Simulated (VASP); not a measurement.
Given:

```
Tl
1.0
    1.70013    -2.94471     0.00000
    1.70013     2.94471     0.00000
    0.00000     0.00000     5.50663
Tl
2
Direct
  0.33333   0.66667   0.25000
  0.66667   0.33333   0.75000
```

The numbers are results of PBEsol GGA, VASP's PBE PAW potentials (set 64) (plane waves; VASP), not measurements. Settings: 520 eV cut-off, 12×12×7 Γ-centred mesh, first-order Methfessel-Paxton smearing of 0.10 eV, potentials Tl_d.

### Question
The ions and cell shape at fixed volume are relaxed. Which structure does the run end with?

### Answer

```
Tl
1.0
    1.72733    -2.99182     0.00000
    1.72733     2.99182     0.00000
    0.00000     0.00000     5.33457
Tl
2
Direct
  0.33333   0.66667   0.25000
  0.66667   0.33333   0.75000
```
Space group P6_3/mmc (194), at a tolerance of 0.03 Å.

### Question
How much energy does the relaxation gain?

### Answer
The energy (σ→0) changes by -4.7 meV/atom, in 4 ionic steps.

| step | E(σ→0) (eV) | max force (eV/Å) | pressure (GPa) | volume (Å³) |
|---|---|---|---|---|
| 1 | -5.2434 | 0.000 | 1.35 | 55.14 |
| 2 | -5.2471 | 0.000 | 1.35 | 55.14 |
| 3 | -5.2527 | 0.000 | 1.48 | 55.14 |
| 4 | -5.2528 | 0.000 | 1.51 | 55.14 |

The compound is Tl in the hcp structure. This cell is one point of a volume scan, at 0.97 of the reference volume. Symmetry was kept, so distortions that lower it aren't found.
